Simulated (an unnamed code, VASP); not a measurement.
**TiCl4: VASP beside the unnamed code**

Aim: how closely do two programs agree when they are given the same cell, functional and k mesh? The cell is taken from a series of runs on this material, whose earlier steps may have relaxed, scaled, displaced or heated it; both programs get it as it stands.

Main program and level: unnamed code; plane waves, with VASP 6.6.1 beside it; HSE06 with D3(BJ).

## Step 1: The structure

The cell holds 5 atoms: 1 Ti and 4 Cl. Its edges and angles: a = 14.000 Å, b = 14.300 Å, c = 14.600 Å, α = 90.0°, β = 90.0°, γ = 90.0°. As first built, before any earlier steps moved the atoms or strained the cell (in the runner's words): one molecule of TiCl4 in a box of 14 x 14.3 x 14.6 A, bonds from typed starting values. Vacuum lies along a, b and c.

## Step 2: unnamed code: single point, HSE06 with D3(BJ)

The unnamed code runs on its default PAW (the set named soft_2) files.

A single point takes one fixed geometry, so differences don't come from the geometry; what else differs is listed under the comparison.

input.yaml

```yaml
crystal:
  lattice:
    - [14.0, 0.0, 0.0]
    - [0.0, 14.3, 0.0]
    - [0.0, 0.0, 14.6]
  atoms:
    - { symbol: Ti, position: [0.46382, 0.50014, 0.54881] }
    - { symbol: Cl, position: [0.46334, 0.49922, 0.39939] }
    - { symbol: Cl, position: [0.61084, 0.49987, 0.59828] }
    - { symbol: Cl, position: [0.39103, 0.6253, 0.59803] }
    - { symbol: Cl, position: [0.38988, 0.37628, 0.59959] }
kpoints:
  mp_grid: { grid: [1, 1, 1] }
hamiltonian:
  xc: hse06
  dispersion: d3bj
scf:
  occupations: { method: fermi_dirac, width: 0.01 }
output:
  forces: true
```

The run is started by

```
$ dft run input.yaml --threads 4 --pin off --max-ram 8192MiB --backend cpu --events-out ev --progress --plain --runs-dir out
```

Numbers of over 12 decimals in the logs are rounded to 6 here.

Output:

```text
Engine: dft, aarch64-unknown-linux-gnu
Pseudopotentials: kind: paw
Pseudopotential: Ti, paw, valence charge 12, recommended cutoff 420 eV (normal), Ti.paw
Pseudopotential: Cl, paw, valence charge 7, recommended cutoff 420 eV (normal), Cl.paw
Functional definition: HSE06
  parameter a = 0.25
  parameter omega = 0.11/bohr
  exchange = pbe_x - a*pbe_x_sr(omega) + a*exact_x_sr(omega)
  correlation = pbe_c
Crystal: 5 atoms, lattice volume = 2922.920 Å³
Basis set: ecut = 420 eV, 57165 PW (Γ), exchange–correlation on 192×192×200 points (8 copies of the dense FFT grid, shifted against one another)
Bands: 25, of which v1, the nominal top of the filled ones, is band 20 counted from 1 (19 counted from 0)
Symmetry: 1 space group operations
Space group: P1 (ITA 1), of the structure as read, at distance tolerance 1.4e-4 Å
k-points: 1
Non-local potential: Ti, projectors of the file, l = 0: 3, l = 1: 2, l = 2: 3, l = 3: 1
Non-local potential: Cl, projectors of the file, l = 0: 2, l = 1: 2, l = 2: 2
PAW form: soft (Blöchl's): semilocal exchange-correlation on the pseudo side does not see the compensation charge
PAW frozen core: Ti, regenerated for the run's functional, and the local potential with it (the file was generated under x = pbe(κ = 0.804, μ = 0.219515), c = pbe(β = 0.066725))
PAW frozen core: Cl, regenerated for the run's functional, and the local potential with it (the file was generated under x = pbe(κ = 0.804, μ = 0.219515), c = pbe(β = 0.066725))
PAW one-centre angular grid: Ti, 590 points (default); XC on 64 Gauss nodes
PAW one-centre angular grid: Cl, 110 points (default); XC on 64 Gauss nodes
Initial density: superposition of atomic densities (neutral atoms: chi_scale 0, normalization atom), corrected by the library's trained network
Initial wavefunctions: pseudopotential atomic-orbital guess
Functional: x = pbe(κ = 0.804, μ = 0.219515), c = pbe(β = 0.066725), warm-up for x = pbe(κ = 0.804, μ = 0.219515) + 0.25 (exact − pbe) at short range (hse, ω = 0.207870 Å⁻¹), c = pbe(β = 0.066725); HSE06 as pw.x's `hse` composes it (authors' and Libxc's form: `xc: wpbeh`)
SCF iter   1: F=—  HF=-6825.886346 eV  |F-HF|=—  |Δ(HF+E_count)|=         —  Δρ=3.73e-4  dr2=4.42e-3  ethr=1.77e-3  ⟨swp⟩=5.0  Hψ=102  notcnv=0
preconditioner: auto → none  [insulator: Δε(μ)=3.636 eV  Ē_g=7.930 eV  σ=0.010 eV  W_gap=1.00  n_scr=120 (ndim 8)  ℏωp=3.9 eV  f_vac=0.909  D(μ)=0.00/eV (n_scr^D=0)]
SCF iter   2: F=—  HF=-6825.891249 eV  |F-HF|=—  |Δ(HF+E_count)|=   4.90e-3  Δρ=4.13e-4  dr2=8.63e-3  ethr=1.11e-5  ⟨swp⟩=5.0  Hψ=81  notcnv=0
SCF iter   3: F=—  HF=-6825.892216 eV  |F-HF|=—  |Δ(HF+E_count)|=   9.67e-4  Δρ=3.37e-4  dr2=6.88e-3  ethr=1.11e-5  ⟨swp⟩=4.0  Hψ=70  notcnv=0
SCF iter   4: F=-6825.892877 eV  HF=-6825.892686 eV  |F-HF|=1.91e-4  |Δ(HF+E_count)|=   4.70e-4  Δρ=1.26e-4  dr2=7.95e-4  ethr=1.11e-5  ⟨swp⟩=2.0  Hψ=50  notcnv=0
SCF 1 stopped early in 4 iterations: F = -6825.892877 eV  dr2 = 7.95e-4
  greatest PAW one-centre occupation: 0.999 electrons in one spin orbital (limit 2), on the Ti atom at site 0 (counted from 0), in its partial waves of l = 0
Initial density: handed on by an earlier stage of this run
Initial wavefunctions: those handed on with the density
Functional: x = pbe(κ = 0.804, μ = 0.219515) + 0.25 (exact − pbe) at short range (hse, ω = 0.207870 Å⁻¹), c = pbe(β = 0.066725); HSE06 as pw.x's `hse` composes it (authors' and Libxc's form: `xc: wpbeh`)
Exchange kernel: α = 0.2500, screened, ω = 0.2079 Å⁻¹, Wigner–Seitz truncation, v(0) = 1020.6260 eV·Å³, q-mesh 1×1×1, nearest image of the exchange supercell L = 14.00 Å, pair-density grid 64×64×72, without the augmentation charges, whose exchange is taken in its separable form (sized by the pseudopotential files, 96×96×100 at the most)
Frozen-core exchange: fock
SCF iter   1: F=—  HF=-6828.310148 eV  |F-HF|=—  |Δ(HF+E_count)|=         —  Δρ=4.19e-3  dr2=1.09e0  ethr=1.99e-5  ⟨swp⟩=7.0  Hψ=119  notcnv=0
preconditioner: auto → none  [insulator: Δε(μ)=5.771 eV  Ē_g=7.095 eV  σ=0.010 eV  W_gap=1.00  n_scr=120 (ndim 8)  ℏωp=3.4 eV  f_vac=0.909  D(μ)=0.00/eV (n_scr^D=0)]
SCF iter   2: F=—  HF=-6828.650356 eV  |F-HF|=—  |Δ(HF+E_count)|=   3.40e-1  Δρ=7.78e-3  dr2=3.90e0  ethr=1.99e-5  ⟨swp⟩=7.0  Hψ=118  notcnv=0  recentre
SCF iter   3: F=—  HF=-6828.118724 eV  |F-HF|=—  |Δ(HF+E_count)|=   5.32e-1  Δρ=9.50e-4  dr2=4.63e-2  ethr=1.99e-5  ⟨swp⟩=7.0  Hψ=111  notcnv=0
SCF iter   4: F=—  HF=-6828.127256 eV  |F-HF|=—  |Δ(HF+E_count)|=   8.53e-3  Δρ=2.77e-4  dr2=3.17e-3  ethr=1.99e-5  ⟨swp⟩=5.0  Hψ=83  notcnv=0
SCF iter   5: F=—  HF=-6828.128635 eV  |F-HF|=—  |Δ(HF+E_count)|=   1.38e-3  Δρ=2.67e-4  dr2=3.82e-3  ethr=6.50e-6  ⟨swp⟩=2.0  Hψ=50  notcnv=0
iter 6 solved again at ethr=4.24e-7 eV; its pass at ethr=6.50e-6 eV (dr2=1.70e-4 eV) is discarded
SCF iter   6: F=—  HF=-6828.128038 eV  |F-HF|=—  |Δ(HF+E_count)|=   5.97e-4  Δρ=6.45e-5  dr2=1.75e-4  ethr=4.24e-7  ⟨swp⟩=3.0  Hψ=106  notcnv=0
SCF iter   7: F=—  HF=-6828.128012 eV  |F-HF|=—  |Δ(HF+E_count)|=   2.54e-5  Δρ=1.71e-5  dr2=4.45e-5  ethr=4.12e-7  ⟨swp⟩=3.0  Hψ=59  notcnv=0
SCF iter   8: F=—  HF=-6828.128101 eV  |F-HF|=—  |Δ(HF+E_count)|=   8.90e-5  Δρ=4.37e-5  dr2=1.24e-4  ethr=4.62e-8  ⟨swp⟩=3.0  Hψ=48  notcnv=0
SCF iter   9: F=—  HF=-6828.128081 eV  |F-HF|=—  |Δ(HF+E_count)|=   2.07e-5  Δρ=2.18e-5  dr2=3.01e-5  ethr=4.62e-8  ⟨swp⟩=3.0  Hψ=52  notcnv=0
SCF iter  10: F=-6828.128077 eV  HF=-6828.128079 eV  |F-HF|=2.81e-6  |Δ(HF+E_count)|=   1.26e-6  Δρ=5.26e-6  dr2=2.09e-6  ethr=4.62e-8  ⟨swp⟩=2.0  Hψ=45  notcnv=0
SCF 2 stopped early in 10 iterations: F = -6828.128077 eV  dr2 = 2.09e-6
  Residual-converged pass: ⟨swp⟩=4.0  Hψ=72  notcnv=0  max |occ|·‖R‖ = 6.3e-6 eV (tolerance 6.7e-6 eV)  dr2=1.95e-6  dr2_onsite=7.93e-8  max |Δocc| = 0.0e0
hybrid outer 1: dexx = +1.996e-2 eV, tail = 3.72e-5 eV
Exchange kernel: α = 0.2500, screened, ω = 0.2079 Å⁻¹, Wigner–Seitz truncation, v(0) = 1020.6260 eV·Å³, q-mesh 1×1×1, nearest image of the exchange supercell L = 14.00 Å, pair-density grid 64×64×72, without the augmentation charges, whose exchange is taken in its separable form (sized by the pseudopotential files, 96×96×100 at the most)
Frozen-core exchange: fock
SCF iter   1: F=—  HF=-6828.127490 eV  |F-HF|=—  |Δ(HF+E_count)|=         —  Δρ=7.64e-6  dr2=1.89e-6  ethr=4.65e-7  ⟨swp⟩=3.0  Hψ=55  notcnv=0
preconditioner: auto → none  [insulator: Δε(μ)=5.057 eV  Ē_g=6.490 eV  σ=0.010 eV  W_gap=1.00  n_scr=120 (ndim 8)  ℏωp=3.4 eV  f_vac=0.911  D(μ)=0.00/eV (n_scr^D=0)]
SCF iter   2: F=—  HF=-6828.127491 eV  |F-HF|=—  |Δ(HF+E_count)|=   1.11e-6  Δρ=5.66e-6  dr2=6.28e-7  ethr=4.01e-9  ⟨swp⟩=3.0  Hψ=62  notcnv=0
SCF iter   3: F=—  HF=-6828.127491 eV  |F-HF|=—  |Δ(HF+E_count)|=   3.51e-9  Δρ=2.83e-6  dr2=4.50e-7  ethr=1.52e-9  ⟨swp⟩=3.0  Hψ=51  notcnv=0
SCF iter   4: F=—  HF=-6828.127491 eV  |F-HF|=—  |Δ(HF+E_count)|=   7.29e-8  Δρ=1.30e-6  dr2=8.50e-8  ethr=1.09e-9  ⟨swp⟩=3.0  Hψ=48  notcnv=0
SCF iter   5: F=-6828.127491 eV  HF=-6828.127491 eV  |F-HF|=2.19e-9  |Δ(HF+E_count)|=   1.54e-8  Δρ=4.52e-7  dr2=4.27e-9  ethr=2.01e-10  ⟨swp⟩=3.0  Hψ=49  notcnv=0
SCF 3 converged in 5 iterations: F = -6828.127491 eV  dr2 = 4.27e-9
  Residual-converged pass: ⟨swp⟩=4.0  Hψ=73  notcnv=0  max |occ|·‖R‖ = 6.0e-7 eV (tolerance 7.0e-7 eV)  dr2=3.96e-9  dr2_onsite=2.28e-10  max |Δocc| = 0.0e0
hybrid outer 2: dexx = +1.329e-6 eV, tail = 1.76e-8 eV, Δε = 3.00e-3 eV (about 6.66e-5 eV left of the loop's levels), ΔF = 3.39e-3 eV/Å (tail 4.12e-4)
hybrid SCF converged: 2 outer / 15 inner (+4 warm-up), last move |dexx| = 1.33e-6 eV, tail = 1.76e-8 eV
Stability not checked: this state was not tested for a lower state beside it, because the functional holds exact exchange (a hybrid, or Hartree-Fock), whose exchange loop this test does not read (fock_operator; see scf.lower_state_search)
Free energy (F): -6828.127491 eV
Frozen-core exchange: fock
Harris-Foulkes:  -6828.127491 eV  (|F-HF|=2.19e-9)
Internal energy: -6828.127491 eV  (E = F + TS)
E sigma→0 (E₀):  -6828.127491 eV
Fermi energy:    -6.288148 eV
--- Per-component energies (eV) ---
  E_band       = -815.652147
  E_kinetic    = 910.554846
  E_local      = -8629.542308  (includes V_loc(G=0)·N_el)
  E_nonlocal   = 115.478401
  E_hartree    = 3806.859025
  E_xc         = -420.796737
  E_vxc        = -483.942004  (∫ρ·V_xc dr)
  E_exx        = -100.000535  (= α·E_x^exact, valence–valence)
  E_paw        = -3686.764090  (= ΣΔE_a)
  E_vpaw       = -141.919991  (= ΣTr[D̂ρ^β])
  E_aug_tail   = 0.000479  (compensation charges beyond the density's cutoff)
  E_ewald      = 1176.908411
  E_disp       = -0.208453  (pairwise vdW)
  E_core_change = -0.616538  (= ΣΔE_core)
  E_smearing   = -0.000000  (= −TS)
  E_closure    = 0.000007  (closes the sum)
  Σ components = -6828.127491   (vs F -6828.127491, Δ=0.00e0)
--- Forces (eV/Å), atoms counted from 1 ---
  atom   1  Ti    -0.00447012     0.00201828    -0.00191523
  atom   2  Cl     0.00209924     0.00127910     0.32589901
  atom   3  Cl    -0.30374326    -0.00016254    -0.10733202
  atom   4  Cl     0.15154847    -0.26463168    -0.10647953
  atom   5  Cl     0.15455443     0.26150173    -0.11023415
  max |Σ_I F_I| component: 6.19e-5 eV/Å
--- Band table (eV) ---
  k-point 0: bands = [... 16 lower, -9.7060, -8.8193, -8.8189, -8.8184, -3.7615, -3.7614]
  guard bands above this table: 3 of the run's 25 bands. The solve was not asked for them (output.publish_guard_bands: true or output.eigenvalues: true publishes all)
```

The job ended after 16 s (4 threads of Arm Neoverse V1, shared host; peak memory 2.7 GiB).

## Step 3: VASP: single point, HSE06 with D3(BJ)

The same cell, functional, mesh and smearing now go to VASP, with its own data sets.

Lines of VASP's logs that name or quote its potential files are left out.

The run reads the wave functions of an earlier VASP run, which isn't shown here.

INCAR

```
SYSTEM = TiCl4
PREC = Accurate
ENCUT = 540
EDIFF = 1E-06
NELM = 100
ISMEAR = -1
SIGMA = 0.01
LREAL = .FALSE.
ALGO = Normal
LHFCALC = .TRUE.
AEXX = 0.25
GGA = PE
HFSCREEN = 0.208
IVDW = 12
VDW_S6 = 1
VDW_S8 = 2.31
VDW_A1 = 0.383
VDW_A2 = 5.685
LASPH = .TRUE.
NBANDS = 26
PRECFOCK = Fast
LORBIT = 11
LWAVE = .FALSE.
LCHARG = .FALSE.
ISIF = 2
```

POSCAR

```
TiCl4
1.0
   14.0000000000      0.0000000000      0.0000000000
    0.0000000000     14.3000000000      0.0000000000
    0.0000000000      0.0000000000     14.6000000000
Ti Cl
1 4
Direct
    0.4638200000      0.5001400000      0.5488100000
    0.4633400000      0.4992200000      0.3993900000
    0.6108400000      0.4998700000      0.5982800000
    0.3910300000      0.6253000000      0.5980300000
    0.3898800000      0.3762800000      0.5995900000
```

KPOINTS

```
Automatic mesh
0
Gamma
1 1 1
0 0 0
```

The projector-augmented-wave data sets are Ti_sv and Cl_h (PBE family, release 64).

The run is started by

```
$ export OMP_NUM_THREADS=3
$ mpirun -np 1 vasp_gam
```

Output:

```text
[banner, memory and clock lines left out]
running    1 mpi-ranks, on    1 nodes
 distrk:  each k-point on    1 cores,    1 groups
 distr:  one band on    1 cores,    1 groups
 Offloading initialized ...    1 GPUs detected
 POSCAR found type information on POSCAR TiCl
 POSCAR found :  2 types and       5 ions
 LDA part: xc-table for (Slater+PW92), standard interpolation
 found WAVECAR, reading the header
 POSCAR, INCAR and KPOINTS ok, starting setup
 FFT: planning ... GRIDC
 FFT: planning ... GRID_SOFT
 FFT: planning ... GRID
 reading WAVECAR
 the WAVECAR file was read successfully
 initial charge from wavefunction
 entering main loop
       N       E                     dE             d eps       ncg     rms          rms(c)
DAV:   1    -0.287368540107E+02   -0.28737E+02   -0.86212E-01    52   0.107E+01    0.384E+00
DAV:   2    -0.285219309044E+02    0.21492E+00   -0.47828E-01    60   0.103E+01    0.183E+00
DAV:   3    -0.285543391241E+02   -0.32408E-01   -0.54235E-02    52   0.194E+00    0.120E+00
DAV:   4    -0.285515237790E+02    0.28153E-02   -0.13208E-02    60   0.161E+00    0.735E-01
DAV:   5    -0.285512406145E+02    0.28316E-03   -0.57196E-03    52   0.875E-01    0.392E-01
DAV:   6    -0.285516001086E+02   -0.35949E-03   -0.81628E-04    78   0.209E-01    0.242E-01
DAV:   7    -0.285515951272E+02    0.49815E-05   -0.20124E-04    60   0.210E-01    0.140E-01
DAV:   8    -0.285516233810E+02   -0.28254E-04   -0.19810E-05    62   0.442E-02    0.828E-02
DAV:   9    -0.285516353919E+02   -0.12011E-04   -0.89649E-06    62   0.294E-02    0.472E-02
DAV:  10    -0.285516428160E+02   -0.74242E-05   -0.47990E-06    62   0.226E-02    0.272E-02
DAV:  11    -0.285516477828E+02   -0.49668E-05   -0.79924E-07    38   0.693E-03    0.157E-02
DAV:  12    -0.285516511766E+02   -0.33938E-05   -0.45853E-07    30   0.576E-03    0.894E-03
DAV:  13    -0.285516536336E+02   -0.24570E-05   -0.28914E-07    30   0.417E-03    0.522E-03
DAV:  14    -0.285516555110E+02   -0.18774E-05   -0.18079E-07    28   0.285E-03    0.298E-03
DAV:  15    -0.285516569984E+02   -0.14873E-05   -0.10503E-07    30   0.211E-03    0.180E-03
DAV:  16    -0.285516581831E+02   -0.11847E-05   -0.68035E-08    28   0.152E-03    0.111E-03
DAV:  17    -0.285516591389E+02   -0.95581E-06   -0.44136E-08    30   0.123E-03
   1 F= -.28760103E+02 E0= -.28760103E+02  d E =0.000000E+00
```

Parts of OUTCAR (step 3):

```text
ion  position               nearest neighbor table
   1  0.464  0.500  0.549-   3 2.18   4 2.18   5 2.18   2 2.18
   2  0.463  0.499  0.399-   1 2.18
   3  0.611  0.500  0.598-   1 2.18
   4  0.391  0.625  0.598-   1 2.18
   5  0.390  0.376  0.600-   1 2.18

  LATTYP: Found a simple orthorhombic cell.
 ALAT       =    14.0000000000
 B/A-ratio  =     1.0214285714
 C/A-ratio  =     1.0428571429

 Subroutine GETGRP returns: Found  1 space group operations
 (whereof  1 operations were pure point group operations)

The static configuration has the point symmetry C_1 .

 Found      1 irreducible k-points:

   k-points           NKPTS =      1   k-points in BZ     NKDIM =      1   number of bands    NBANDS=     26

   dimension x,y,z NGX =   108 NGY =  108 NGZ =  112
   dimension x,y,z NGXF=   216 NGYF=  216 NGZF=  224

   ENCUT  =  540.0 eV  39.69 Ry    6.30 a.u.  26.53 27.10 27.66*2*pi/ulx,y,z

   NELECT =      40.0000    total number of electrons

 k-points in reciprocal lattice and weights: Automatic mesh
   0.00000000  0.00000000  0.00000000       1.000

  exchange ACFDT corr.  =         0.00000000  see jH, gK, PRB 81, 115126

 average (electrostatic) potential at core
       1 -83.0526       2-150.9568       3-150.9579       4-150.9574       5-150.9575

 E-fermi :  -8.4361

 k-point     1 :       0.0000    0.0000    0.0000
  band No.  band energies     occupation
    ...
     16      -9.7596      2.00000
     17      -9.7589      2.00000
     18      -8.8738      2.00000
     19      -8.8735      2.00000
     20      -8.8729      2.00000
     21      -3.8253      0.00000
     22      -3.8253      0.00000
     23      -3.1359      0.00000
     24      -3.1357      0.00000
     25      -3.1353      0.00000
    ...

 Edisp (eV)   -0.20844

  Total      -0.96582    -0.97232    -0.99900    -0.00200     0.00077    -0.00076
  in kB      -0.52941    -0.53297    -0.54760    -0.00110     0.00042    -0.00042
  external pressure =       -0.54 kB  Pullay stress =        0.00 kB

  energy-cutoff  :      540.00
  volume of cell :     2922.92
      direct lattice vectors                 reciprocal lattice vectors
    14.000000000  0.000000000  0.000000000     0.071428571  0.000000000  0.000000000
     0.000000000 14.300000000  0.000000000     0.000000000  0.069930070  0.000000000
     0.000000000  0.000000000 14.600000000     0.000000000  0.000000000  0.068493151

 POSITION                                       TOTAL-FORCE (eV/Angst)
 -----------------------------------------------------------------------------------
      6.49348      7.15200      8.01263        -0.004074      0.002053     -0.001927
      6.48676      7.13885      5.83109         0.002080      0.002164      0.329501
      8.55176      7.14814      8.73489        -0.306560      0.000109     -0.108443
      5.47442      8.94179      8.73124         0.152466     -0.267858     -0.107389
      5.45832      5.38080      8.75401         0.156089      0.263532     -0.111742
 -----------------------------------------------------------------------------------
    total drift:                               -0.000883     -0.000307      0.000146

  FREE ENERGIE OF THE ION-ELECTRON SYSTEM (eV)
  ---------------------------------------------------
  free  energy   TOTEN  =       -28.7601030817 eV

  energy  without entropy=      -28.7601030817  energy(sigma->0) =      -28.76010308

 total charge
# of ion       s       p       d       tot
------------------------------------------
    1        2.235   6.217   1.731  10.183
    2        1.132   2.217   0.000   3.350
    3        1.132   2.218   0.000   3.350
    4        1.132   2.217   0.000   3.350
    5        1.132   2.217   0.000   3.350
--------------------------------------------------
tot          6.764  15.087   1.731  23.583
```

This run has no spin polarisation, so a moment on Ti, if there is one, isn't seen.

## Step 4: Side by side

Known differences besides the potentials themselves: exact exchange at q = 0 is treated differently, which shows on coarse meshes; VASP keeps PBE cores, the unnamed code makes them for the functional; the cutoff is 420 eV in the unnamed code and 540 eV in VASP; VASP takes a coarser grid for exact exchange (PRECFOCK = Fast). Total energies have different zeros and are not compared.

Compared:

```
              quantity  unnamed  VASP  difference
gap on the k mesh (eV)   5.057  5.048      +0.009
```

Forces (eV/Å; atoms numbered as in POSCAR):

```
atom        unnamed x, y, z           VASP x, y, z
 Ti1  -0.004, 0.002, -0.002  -0.004, 0.002, -0.002
 Cl2    0.002, 0.001, 0.326    0.002, 0.002, 0.330
 Cl3  -0.304, 0.000, -0.107  -0.307, 0.000, -0.108
 Cl4  0.152, -0.265, -0.106  0.152, -0.268, -0.107
 Cl5   0.155, 0.262, -0.110   0.156, 0.264, -0.112
```

The forces differ by 1.7 meV/Å r.m.s., which is 1.0 % of the r.m.s. force of 0.169 eV/Å (both taken over all components).

## Step 5: Results

```
r.m.s. force difference (single point, HSE06 with D3(BJ)) : 1.7 meV/Å
```

**Reading.** The r.m.s. force difference is 1.7 meV/Å (single point, HSE06 with D3(BJ)), within the 12 meV/Å picked in this series as the mark of a large difference. Such differences can come from data sets, numerical settings and the points named under the comparisons, not from the functional's error against experiment.

[Lines on the potential files, build, host, timing and source positions are cut from VASP's logs without a mark.]

[Logs are printed without paths, hosts, clocks, repeated set-up lines and the standing remarks that a program may print on its own settings, such as how far it seeks lower states.]

[Hosts, paths, dates, database ids (printed as entryN), source tags and the programs' standing remarks are cut or masked in the printed files.]

[VASP runs that did not converge can be left out without a line of their own.]
